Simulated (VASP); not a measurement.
Level of theory: PBE GGA + U (Dudarev), VASP's PBE PAW potentials (set 64) (plane waves; VASP 6.6.1).

VASP ran on this input.

KPOINTS:
```
Automatic mesh
0
Gamma
12 12 12
0 0 0
```

### POSCAR
```
WSi2
1
   -1.6154010000     1.6341810000     3.9650620000
    1.6154010000    -1.6341810000     3.9650620000
    1.6154010000     1.6341810000    -3.9650620000
Si W
2 1
Direct
  0.6650000000   0.6650000000   0.0000000000
  0.3350000000   0.3350000000   0.0000000000
 -0.0000000000   0.0165870000   0.0165870000
```

INCAR:
```
SYSTEM  =  WSi2
PREC  =  Accurate; ENCUT  =  400; LREAL  =  .FALSE.
LASPH  =  .TRUE.
EDIFF  =  1E-6; NELM  =  100; ALGO  =  Normal
LMAXMIX  =  6
ISMEAR  =  1; SIGMA  =  0.1
GGA  =  PE
LDAUL  =  -1 2
LDAUU  =  0 5.0
LDAUJ  =  0 0
LDAU  =  .TRUE.; LDAUTYPE  =  2; LDAUPRINT  =  1
ISIF  =  2
LWAVE  =  .FALSE.; LCHARG  =  .FALSE.; LORBIT  =  10
```

POTCAR, in this order: Si W_sv (PBE.64 set). Program: vasp_std.

Unless said otherwise, spin-orbit coupling is left out, though it shifts the bands of the heavy elements here.

Q: What does the run give for the energy per atom (σ→0), largest force, band gap (on the k-mesh)?

A: 
```
Quantity                                                     Value
------------------------  ----------------------------------------
energy per atom (σ→0)                               -6392 meV/atom
band gap (on the k-mesh)  none (metal, semimetal or under 0.01 eV)
largest force                                           0.528 eV/Å
```

OSZICAR:
```
...
DAV:   8    -0.191714165987E+02    0.21153E-02   -0.74070E-02 11249   0.181E+00    0.374E-01
DAV:   9    -0.191737832981E+02   -0.23667E-02   -0.37633E-03 10514   0.415E-01    0.251E-01
DAV:  10    -0.191756930100E+02   -0.19097E-02   -0.38393E-03 10451   0.388E-01    0.642E-02
DAV:  11    -0.191757663522E+02   -0.73342E-04   -0.21256E-04 10437   0.934E-02    0.281E-02
DAV:  12    -0.191757900067E+02   -0.23655E-04   -0.41542E-05 10654   0.365E-02    0.126E-02
DAV:  13    -0.191757954293E+02   -0.54226E-05   -0.15960E-05 10605   0.213E-02    0.493E-03
DAV:  14    -0.191757956686E+02   -0.23936E-06   -0.10807E-06  5831   0.657E-03
   1 F= -.19175796E+02 E0= -.19175595E+02  d E =-.602965E-03
```

The compound is WSi2 in a distorted MoSi2 type structure: the cell is slightly orthorhombic and the W atom is shifted off its symmetric site, so the forces are not those of the equilibrium crystal. The cell was not relaxed at this level. The U of 5 eV on the W d shell is a trial setting, not a usual choice for this metallic silicide. The run is one of a series of settings (LDAU = .TRUE., LDAUJ = 0 0, LDAUL = -1 2, LDAUTYPE = 2, LDAUU = 0 5.0 against the base run), some of them coarse on purpose.
